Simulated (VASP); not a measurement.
# BaMgNCl (R3m) in VASP: single point with r2SCAN

Aim: the single point of BaMgNCl with r2SCAN.

Program: VASP 6.6.1. These are calculated values, not measurements. Logs are shortened: lines on timing, memory, paths and dates and some standing lists are left out, and cuts for length are marked.

**1. The cell of the first run**

The structure is trigonal, space group R3m (No. 160). The conventional cell has a = 3.648 Å, b = 3.648 Å, c = 20.729 Å, α = 90.00°, β = 90.00°, γ = 120.00°. Within 3.1 Å of Mg (site symmetry 3m) lie 3 N at 2.32 Å and 3 Cl at 2.79 Å. Within 3.4 Å of Ba (site symmetry 3m) lie 3 N at 2.62 Å and 3 Mg at 3.28 Å and 3 Cl at 3.31 Å. N (site symmetry 3m) has 3 Mg at 2.32 Å and 3 Ba at 2.62 Å within 3.1 Å. Cl (site symmetry 3m) has 3 Mg at 2.79 Å and 3 Ba at 3.31 Å and 3 N at 3.51 Å and 6 Cl at 3.65 Å within 3.7 Å.

**2. Single point, r2SCAN**

POSCAR reads:

```
BaMgNCl
1.0
    3.6476557700      0.0000000000      0.0000000000
    1.8238278850      3.1589625610      0.0000000000
    1.8238278850     -1.0529875200      6.9097188060
Mg Ba N Cl
1 1 1 1
Direct
    0.4563995696      0.7718002152      0.3154006456
    0.5468764550      0.2265617725      0.6796853175
    0.0298179416      0.4850910292      0.4552730876
    0.9669060338      0.0165469831      0.0496409493
```

INCAR.step1 reads:

```
SYSTEM = BaMgNCl
PREC = Accurate
ENCUT = 520
ISMEAR = 0
SIGMA = 0.01
LREAL = .FALSE.
LASPH = .TRUE.
NELM = 60
NBANDS = 20
GGA = PE
ALGO = Normal
EDIFF = 1E-4
LWAVE = .TRUE.
LCHARG = .FALSE.
```

INCAR.step2 reads:

```
SYSTEM = BaMgNCl
PREC = Accurate
ENCUT = 520
EDIFF = 1E-6
ISMEAR = 0
SIGMA = 0.01
LREAL = .FALSE.
LASPH = .TRUE.
NELM = 60
ALGO = Normal
ISIF = 2
LWAVE = .FALSE.
LCHARG = .FALSE.
METAGGA = R2SCAN
LMIXTAU = .TRUE.
NBANDS = 20
ISTART = 1
```

KPOINTS reads:

```
regular mesh
0
G
  8 8 8
  0 0 0
```

Potentials or basis: VASP PAW PBE potentials, release 64 (Mg, Ba_sv, N, Cl).

On the command line:

```
$ cat potpaw_PBE.64/Mg/POTCAR potpaw_PBE.64/Ba_sv/POTCAR potpaw_PBE.64/N/POTCAR potpaw_PBE.64/Cl/POTCAR > POTCAR
$ cp INCAR.step1 INCAR
$ mpirun -np 1 vasp_std > vasp.out
$ cp INCAR.step2 INCAR
$ mpirun -np 1 vasp_std > vasp.out
```

OUTCAR:

```text
SYSTEM = BaMgNCl
   PREC = Accurate
   ENCUT = 520
   EDIFF = 1E-6
   ISMEAR = 0
   LREAL = .FALSE.
   LASPH = .TRUE.
   NELM = 60
   ISIF = 2
   METAGGA = R2SCAN
   ISTART = 1

 ion  position               nearest neighbor table
   1  0.456  0.772  0.315-   3 2.32   3 2.32   3 2.32   4 2.79   4 2.79   4 2.79   2 3.28   2 3.28
                             2 3.28
   2  0.547  0.227  0.680-   3 2.62   3 2.62   3 2.62   1 3.28   1 3.28   1 3.28   4 3.31   4 3.31
                             4 3.31
   3  0.030  0.485  0.455-   1 2.32   1 2.32   1 2.32   2 2.62   2 2.62   2 2.62
   4  0.967  0.017  0.050-   1 2.79   1 2.79   1 2.79   2 3.31   2 3.31   2 3.31

  LATTYP: Found a trigonal (rhomboedric) cell.
 ALAT       =     7.2235271752
 COS(alpha) =     0.8725032611

  Lattice vectors:

 A1 = (   0.0000000000,   2.1059750410,   6.9097188060)
 A2 = (  -1.8238278850,  -1.0529875200,   6.9097188060)
 A3 = (   1.8238278850,  -1.0529875200,   6.9097188060)

Analysis of symmetry for initial positions (statically):
=====================================================================
 Subroutine PRICEL returns:
 Original cell was already a primitive cell.

 Routine SETGRP: Setting up the symmetry group for a
 trigonal (rhombohedral) supercell.

 Subroutine GETGRP returns: Found  6 space group operations
 (whereof  6 operations were pure point group operations)
 out of a pool of 12 trial point group operations.

The static configuration has the point symmetry C_3v.

Analysis of symmetry for dynamics (positions and initial velocities):
=====================================================================
 Subroutine PRICEL returns:
 Original cell was already a primitive cell.

 Routine SETGRP: Setting up the symmetry group for a
 trigonal (rhombohedral) supercell.

 Subroutine GETGRP returns: Found  6 space group operations
 (whereof  6 operations were pure point group operations)
 out of a pool of 12 trial point group operations.

The dynamic configuration has the point symmetry C_3v.

 Subroutine INISYM returns: Found  6 space group operations
 (whereof  6 operations are pure point group operations),
 and found     1 'primitive' translations

----------------------------------------------------------------------------------------

                                     Primitive cell

  volume of cell :      79.6194

  direct lattice vectors                    reciprocal lattice vectors
     3.647655770  0.000000000  0.000000000     0.274148676 -0.158279812 -0.096482460
     1.823827885  3.158962561  0.000000000     0.000000000  0.316559624  0.048241230
     1.823827885 -1.052987520  6.909718806     0.000000000  0.000000000  0.144723690

  length of vectors
     3.647655770  3.647655770  7.223527175     0.330936339  0.320214322  0.144723690

  position of ions in fractional coordinates (direct lattice)
     0.456399570  0.771800215  0.315400646
     0.546876455  0.226561772  0.679685318
     0.029817942  0.485091029  0.455273088
     0.966906034  0.016546983  0.049640949

  ion indices of the primitive-cell ions
   primitive index   ion index
                 1           1
                 2           2
                 3           3
                 4           4

----------------------------------------------------------------------------------------

 KPOINTS: regular mesh

Automatic generation of k-mesh.
 Grid dimensions read from file:
 generate k-points for:    8    8    8

 Generating k-lattice:

  Cartesian coordinates                     Fractional coordinates (reciprocal lattice)
     0.034268585 -0.019784976 -0.012060307     0.125000000  0.000000000 -0.000000000
     0.000000000  0.039569953  0.006030154     0.000000000  0.125000000  0.000000000
     0.000000000  0.000000000  0.018090461     0.000000000  0.000000000  0.125000000

  Length of vectors
     0.041367042  0.040026790  0.018090461

  Shift w.r.t. Gamma in fractional coordinates (k-lattice)
     0.000000000  0.000000000  0.000000000

 Subroutine IBZKPT returns following result:
 ===========================================

 Found     65 irreducible k-points:

 Following reciprocal coordinates:
            Coordinates               Weight
  0.000000  0.000000  0.000000      1.000000
  0.125000  0.000000  0.000000      6.000000
  0.250000  0.000000  0.000000      6.000000
  0.375000  0.000000  0.000000      6.000000
  0.500000  0.000000  0.000000      3.000000
  0.000000  0.125000  0.000000      6.000000
[... 16 lines left out ...]
  0.250000  0.000000  0.125000      6.000000
  0.375000  0.000000  0.125000      6.000000
 [... further k-points ...]
   k-points           NKPTS =     65   k-points in BZ     NKDIM =     65   number of bands    NBANDS=     20
   number of dos      NEDOS =    301   number of ions     NIONS =      4
   total plane-waves  NPLWV =  42336
   dimension x,y,z NGX =    28 NGY =   28 NGZ =   54
   dimension x,y,z NGXF=    56 NGYF=   56 NGZF=  108
   ions per type =               1   1   1   1
   NGX,Y,Z   is equivalent  to a cutoff of  12.76, 12.76, 12.43 a.u.
   NGXF,Y,Z  is equivalent  to a cutoff of  25.52, 25.52, 24.86 a.u.
 SYSTEM =  BaMgNCl
   PREC   = accura    normal or accurate (medium, high low for compatibility)
   ISTART =      1    job   : 0-new  1-cont  2-samecut
   ICHARG =      0    charge: 1-file 2-atom 10-const
   ISPIN  =      1    spin polarized calculation?
   LNONCOLLINEAR =      F non collinear calculations
   LSORBIT =      F    spin-orbit coupling
   LASPH  =      T    aspherical Exc in radial PAW
   ENCUT  =  520.0 eV  38.22 Ry    6.18 a.u.   6.78  6.78 13.43*2*pi/ulx,y,z
   NELM   =     60;   NELMIN=  2; NELMDL=  0     # of ELM steps
   EDIFF  = 0.1E-05   stopping-criterion for ELM
   LREAL  =      F    real-space projection
   EDIFFG = 0.1E-04   stopping-criterion for IOM
   NSW    =      0    number of steps for IOM
   IBRION =     -1    ionic relax: 0-MD 1-quasi-New 2-CG
   NFREE  =      0    steps in history (QN), initial steepest desc. (CG)
   ISIF   =      2    stress and relaxation
   ISYM   =      2    0-nonsym 1-usesym 2-fastsym
   POTIM  = 0.5000    time-step for ionic-motion
   TEBEG  =    0.0;   TEEND  =   0.0 temperature during run
   PSTRESS=    0.0 pullay stress
   NELECT =      24.0000    total number of electrons
   NUPDOWN=      -1.0000    fix difference up-down
   EMIN   =  10.00;   EMAX   =-10.00  energy-range for DOS
   EFERMI =   0.00;   METHOD = LEGACY
   ISMEAR =     0;   SIGMA  =   0.01  broadening in eV -4-tet -1-fermi 0-gaus
   EFERMI_NEDOS =   21; number of points for ismear=-14 and -15
   IALGO  =     38    algorithm
   IMIX   =      4    mixing-type and parameters
     AMIX     =   0.40;   BMIX     =  1.00
     AMIX_MAG =   1.60;   BMIX_MAG =  1.00
  volume/ion in A,a.u.               =      19.90       134.32
  Fermi-wavevector in a.u.,A,eV,Ry     =   1.097671  2.074298 16.393421  1.204882
  Thomas-Fermi vector in A             =   2.234035
   LORBIT       =      0    0 simple, 1 ext, 2 COOP (PROOUT), +10 PAW based schemes
   METAGGA = R2SCAN    functional components
   LHFCALC =     F    Hartree Fock is set to
   AEXX    =    0.0000 exact exchange contribution
   IVDW    =     0    specifies the selected vdW correction
   LEPSILON=     F    determine dielectric tensor
   LRPA    =     F    only Hartree local field effects (RPA)
 non-spin polarized calculation
 Gauss-broadening in eV      SIGMA  =   0.01
  energy-cutoff  :      520.00
  volume of cell :       79.62
 maximum number of plane-waves:      2156
   NGX = 13   NGY = 13   NGZ = 27

 number of electron      23.9999999 magnetization

 Free energy of the ion-electron system (eV)
  ---------------------------------------------------
  ext. energy  EPLUGINS =         0.00000000
  ---------------------------------------------------
  free energy    TOTEN  =       -50.87535619 eV

  energy without entropy =      -50.87535619  energy(sigma->0) =      -50.87535619

 E-fermi :   2.9578     XC(G=0): -10.0294

 val. band max:        2.9116516028   @ k =  -0.2500   0.2500   0.2500
 cond. band min:       5.2814723736   @ k =   0.5000   0.0000   0.0000
 fundamental gap:      2.3698207707
 Fermi energy:         2.9577531132

 k-point     1 :       0.0000    0.0000    0.0000
  band No.  band energies     occupation
      1     -24.5705      2.00000
      2     -13.4875      2.00000
      3     -10.8635      2.00000
      4      -8.4648      2.00000
      5      -8.4648      2.00000
      6      -7.2555      2.00000
[... 12 lines left out ...]
     19      10.7200      0.00000
     20      11.7496      0.00000

 k-point     2 :       0.1250    0.0000    0.0000
  band No.  band energies     occupation
      1     -24.5225      2.00000
      2     -13.4302      2.00000
      3     -10.7974      2.00000
      4      -8.8584      2.00000
      5      -8.5443      2.00000
      6      -7.2276      2.00000
[... 12 lines left out ...]
     19      10.7944      0.00000
     20      11.3566      0.00000

 k-point     3 :       0.2500    0.0000    0.0000
  band No.  band energies     occupation
      1     -24.4032      2.00000
      2     -13.2859      2.00000
      3     -10.7625      2.00000
      4      -9.4142      2.00000
      5      -8.7276      2.00000
      6      -7.3619      2.00000
[... 12 lines left out ...]
     19      11.0643      0.00000
     20      11.1546      0.00000

 k-point     4 :       0.3750    0.0000    0.0000
  band No.  band energies     occupation
      1     -24.2789      2.00000
      2     -13.1354      2.00000
      3     -11.0322      2.00000
      4      -9.4401      2.00000
      5      -8.9003      2.00000
      6      -7.6428      2.00000
[... 429 lines left out ...]
 k-point    23 :       0.2500    0.0000    0.1250
  band No.  band energies     occupation
      1     -24.4033      2.00000
      2     -13.2790      2.00000
      3     -10.7763      2.00000
      4      -9.4224      2.00000
      5      -8.7274      2.00000
      6      -7.3451      2.00000
[... 12 lines left out ...]
     19      10.9084      0.00000
     20      11.1177      0.00000

 k-point    24 :       0.3750    0.0000    0.1250
  band No.  band energies     occupation
      1     -24.2789      2.00000
      2     -13.1316      2.00000
      3     -11.0312      2.00000
      4      -9.4541      2.00000
      5      -8.9001      2.00000
      6      -7.6429      2.00000
[... 12 lines left out ...]
     19      11.6686      0.00000
     20      11.8530      0.00000

 [... further k-points ...]

------------------------ aborting loop because EDIFF is reached ----------------------------------------

  FORCE on cell =-STRESS in cart. coord.  units (eV):
  Direction    XX          YY          ZZ          XY          YZ          ZX
  --------------------------------------------------------------------------------------
  -------------------------------------------------------------------------------------
  Total        0.5341762      0.5341762      0.4779370      0.0000000      0.0000000      0.0000000
  in kB       10.7492074     10.7492074      9.6175085      0.0000000      0.0000000      0.0000000
  external PRESSURE =      10.3719745 kB  Pullay stress =       0.0000000 kB

 VOLUME and BASIS-vectors are now :
 -----------------------------------------------------------------------------
  energy-cutoff  :      520.00
  volume of cell :       79.62
      direct lattice vectors                 reciprocal lattice vectors
     3.647655770  0.000000000  0.000000000     0.274148676 -0.158279812 -0.096482460
     1.823827885  3.158962561  0.000000000     0.000000000  0.316559624  0.048241230
     1.823827885 -1.052987520  6.909718806     0.000000000  0.000000000  0.144723690

 POSITION                                       TOTAL-FORCE (eV/Angst)
 -----------------------------------------------------------------------------------
      3.64766      2.10598      2.17933         0.000000     -0.000000     -0.020937
      3.64766      0.00000      4.69643        -0.000000      0.000000      0.231497
      1.82383      1.05299      3.14581         0.000000     -0.000000     -0.275487
      3.64766      0.00000      0.34301         0.000000      0.000000      0.064926
 -----------------------------------------------------------------------------------
    total drift:                                0.001296     -0.000749      0.000291

  FREE ENERGIE OF THE ION-ELECTRON SYSTEM (eV)
  ---------------------------------------------------
  free  energy   TOTEN  =       -50.8753561863 eV

  energy  without entropy=      -50.8753561863  energy(sigma->0) =      -50.87535619
```

Wall time 4.5 min (1 thread of Intel Xeon Platinum 8488C (Sapphire Rapids), shared host); peak memory 0.29 GiB.

What came out:

```
Free energy            : -50.8754 eV
Pressure               : 1.0 GPa
Largest force          : 0.275 eV/Å
Band gap on the k mesh : 2.37 eV (least direct gap 2.70 eV)
```

Forces on the atoms (eV/Å):
```
Mg   0.000  0.000 -0.021
Ba   0.000  0.000  0.231
N    0.000  0.000 -0.275
Cl   0.000  0.000  0.065
```

Stress tensor (GPa, compression positive):
```
1.07 0.00 0.00
0.00 1.07 0.00
0.00 0.00 0.96
```

Levels at points of the mesh, in eV from the valence-band top:
```
           k point  band 8  band 9  band 10  band 11  band 12  band 13  band 14  band 15  band 16  band 17
(0.00, 0.00, 0.00)   -2.75   -2.75    -0.70    -0.14    -0.14     2.74     4.58     5.26     5.26     6.12
(0.50, 0.00, 0.00)   -4.12   -3.24    -1.56    -0.62    -0.33     2.37     5.12     6.00     6.91     7.91
(0.00, 0.50, 0.00)   -4.24   -3.28    -1.83    -0.25    -0.22     2.67     5.08     5.80     6.49     7.53
(0.00, 0.00, 0.50)   -2.74   -2.74    -1.15    -0.17    -0.17     3.37     4.87     5.38     5.38     5.61
```

Caveat: the PAW data sets were made with another functional, which shifts forces and pressure a little; spin-orbit coupling is left out, which moves the levels of the heavy elements.
